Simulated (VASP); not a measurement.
Data:

```
CELL_PARAMETERS angstrom
      0.00000     3.16061     3.16061
      3.16061     0.00000     3.16061
      3.16061     3.16061     0.00000
ATOMIC_POSITIONS crystal
  Mg 0.25000 0.25000 0.25000
  Mg 0.75000 0.75000 0.75000
  Si 0.00000 0.00000 0.00000
```

Method: r2SCAN+rVV10, VASP's PBE PAW potentials (set 64) (plane waves; VASP). Run with 520 eV cut-off, 6×6×6 Γ-centred mesh, Gaussian smearing of 0.050 eV, potentials Mg Si.

Q: Predict the energy per atom (σ→0), band gap (on the k-mesh) with the smallest direct gap where there is one.

A: 
```
Item                                         Result
-----------------------------------  --------------
band gap (on the k-mesh)                    0.40 eV
smallest direct gap (on the k-mesh)         2.46 eV
energy per atom (σ→0)                -5782 meV/atom
```

The compound is Mg2Si in the antifluorite structure. It was relaxed first.
